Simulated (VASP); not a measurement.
Output of a VASP run:

### OSZICAR
```
...
DAV:   9    -0.107683148988E+03   -0.13679E-05   -0.97764E-07   320   0.869E-03    0.629E-04
DAV:  10    -0.107683149280E+03   -0.29144E-06   -0.18736E-07   226   0.390E-03
   7 F= -.10768315E+03 E0= -.10768315E+03  d E =-.880628E-02
       N       E                     dE             d eps       ncg     rms          rms(c)
DAV:   1    -0.107694911315E+03   -0.11762E-01   -0.64692E-01   452   0.838E+00    0.584E-01
DAV:   2    -0.107686046584E+03    0.88647E-02   -0.24817E-02   480   0.190E+00    0.300E-01
DAV:   3    -0.107683673129E+03    0.23735E-02   -0.92694E-03   516   0.123E+00    0.110E-01
DAV:   4    -0.107683476318E+03    0.19681E-03   -0.18570E-03   432   0.396E-01    0.509E-02
DAV:   5    -0.107683413143E+03    0.63175E-04   -0.16025E-03   432   0.333E-01    0.274E-02
DAV:   6    -0.107683864079E+03   -0.45094E-03   -0.30399E-04   432   0.146E-01    0.184E-02
DAV:   7    -0.107683878736E+03   -0.14657E-04   -0.25082E-05   456   0.459E-02    0.540E-03
DAV:   8    -0.107683886564E+03   -0.78285E-05   -0.18339E-05   434   0.421E-02    0.248E-03
DAV:   9    -0.107683888579E+03   -0.20151E-05   -0.55398E-06   432   0.222E-02    0.204E-03
DAV:  10    -0.107683891150E+03   -0.25704E-05   -0.72531E-07   268   0.760E-03    0.520E-04
DAV:  11    -0.107683890117E+03    0.10321E-05   -0.21632E-07   242   0.463E-03    0.274E-04
DAV:  12    -0.107683890968E+03   -0.85103E-06   -0.35348E-08   222   0.226E-03
   8 F= -.10768389E+03 E0= -.10768389E+03  d E =-.741689E-03
       N       E                     dE             d eps       ncg     rms          rms(c)
DAV:   1    -0.107685396379E+03   -0.15063E-02   -0.84980E-02   452   0.301E+00    0.212E-01
DAV:   2    -0.107684234130E+03    0.11622E-02   -0.32741E-03   480   0.705E-01    0.109E-01
DAV:   3    -0.107683925412E+03    0.30872E-03   -0.12357E-03   516   0.465E-01    0.401E-02
DAV:   4    -0.107683901600E+03    0.23812E-04   -0.24940E-04   432   0.144E-01    0.185E-02
DAV:   5    -0.107683888712E+03    0.12887E-04   -0.22113E-04   432   0.124E-01    0.100E-02
DAV:   6    -0.107683945219E+03   -0.56507E-04   -0.40318E-05   432   0.528E-02    0.669E-03
DAV:   7    -0.107683946376E+03   -0.11568E-05   -0.36146E-06   456   0.172E-02    0.185E-03
DAV:   8    -0.107683949032E+03   -0.26564E-05   -0.23332E-06   372   0.154E-02    0.914E-04
DAV:   9    -0.107683948285E+03    0.74694E-06   -0.69753E-07   316   0.849E-03
   9 F= -.10768395E+03 E0= -.10768395E+03  d E =-.799006E-03
       N       E                     dE             d eps       ncg     rms          rms(c)
DAV:   1    -0.107686632487E+03   -0.26835E-02   -0.18173E-01   442   0.357E+00    0.310E-01
DAV:   2    -0.107684717851E+03    0.19146E-02   -0.65714E-03   436   0.774E-01    0.155E-01
DAV:   3    -0.107684325544E+03    0.39231E-03   -0.18856E-03   488   0.471E-01    0.791E-02
DAV:   4    -0.107684190003E+03    0.13554E-03   -0.39986E-04   440   0.218E-01    0.265E-02
DAV:   5    -0.107684241628E+03   -0.51625E-04   -0.36623E-04   438   0.174E-01    0.125E-02
DAV:   6    -0.107684301800E+03   -0.60172E-04   -0.90110E-05   436   0.851E-02    0.843E-03
DAV:   7    -0.107684286548E+03    0.15253E-04   -0.26659E-05   434   0.489E-02    0.377E-03
DAV:   8    -0.107684308290E+03   -0.21742E-04   -0.11342E-05   436   0.310E-02    0.122E-03
DAV:   9    -0.107684306091E+03    0.21986E-05   -0.41540E-07   256   0.638E-03    0.465E-04
DAV:  10    -0.107684306912E+03   -0.82138E-06   -0.74344E-08   222   0.335E-03
  10 F= -.10768431E+03 E0= -.10768431E+03  d E =-.358627E-03
```

**OUTCAR**
```
------------------------ aborting loop because EDIFF is reached ----------------------------------------
  FORCE on cell =-STRESS in cart. coord.  units (eV):
  Direction    XX          YY          ZZ          XY          YZ          ZX
  --------------------------------------------------------------------------------------
  Total       -0.0300167     -0.0300167     -0.0158135     -0.0000000      0.0000000     -0.0000000
  in kB       -0.3579916     -0.3579917     -0.1885984     -0.0000000      0.0000000     -0.0000000
  external PRESSURE =      -0.3015272 kB  Pullay stress =       0.0000000 kB
  volume of cell :      134.34
      direct lattice vectors                 reciprocal lattice vectors
     2.313661891 -4.007380112  0.000000000     0.216107635 -0.124769796  0.000000000
     2.313661891  4.007380112  0.000000000     0.216107635  0.124769796 -0.000000000
    -0.000000000  0.000000000  7.244534710    -0.000000000  0.000000000  0.138035090
 POSITION                                       TOTAL-FORCE (eV/Angst)
 -----------------------------------------------------------------------------------
      0.00000      0.00000      0.00000         0.000000      0.000000      0.000000
      2.31366      1.33580      1.86339        -0.000000      0.000000     -0.009663
      2.31366     -1.33580      5.38115         0.000000     -0.000000      0.009663
 -----------------------------------------------------------------------------------
    total drift:                                0.000000     -0.000000      0.000000
  FREE ENERGIE OF THE ION-ELECTRON SYSTEM (eV)
  ---------------------------------------------------
  free  energy   TOTEN  =      -107.6843069125 eV

  energy  without entropy=     -107.6843069125  energy(sigma->0) =     -107.68430691

 reached required accuracy - stopping structural energy minimisation
```
(Selected blocks of OUTCAR.)

File POSCAR:
```
PbI2
1
    2.2711529560    -3.9337524685    -0.0000000000
    2.2711529560     3.9337524685     0.0000000000
    0.0000000000     0.0000000000     6.9581603506
Pb I
1 2
Direct
  0.0000000000   0.0000000000   0.0000000000
  0.3333330000   0.6666670000   0.2675031218
  0.6666670000   0.3333330000   0.7324968782
```

Write an INCAR and KPOINTS that could have produced this output.

Several could match; the one computed here: the input of the run itself, r2SCAN meta-GGA, plane waves, VASP's PBE PAW potentials (set 64).

**INCAR**
```
# general
SYSTEM =PbI2
PREC   =Accurate
ENCUT  =400
LREAL  =F   # projection in real space or not
LASPH  =T

# electronic loop
EDIFF  =1E-6
NELM   =100   # most electronic steps
ALGO   =Normal
LMAXMIX=4
LMIXTAU=T

# smearing
ISMEAR =0   # Gaussian
SIGMA  =0.05

# functional
METAGGA=R2SCAN

# ions
IBRION =2
NSW    =60   # most ionic steps
ISIF   =3
EDIFFG =-0.02

# output
LWAVE  =F
LCHARG =F
```

KPOINTS:
```
Automatic mesh
0
Gamma
5 5 3
0 0 0
```

POTCAR, in this order: Pb_d I (PBE.64 set). Program: vasp_std.

Energy and stress use the plane-wave basis of the starting cell.

The compound is PbI2 in the 1T layered structure. This run relaxes it. Symmetry was kept, so distortions that lower it aren't found. The start is the result of an earlier pass.
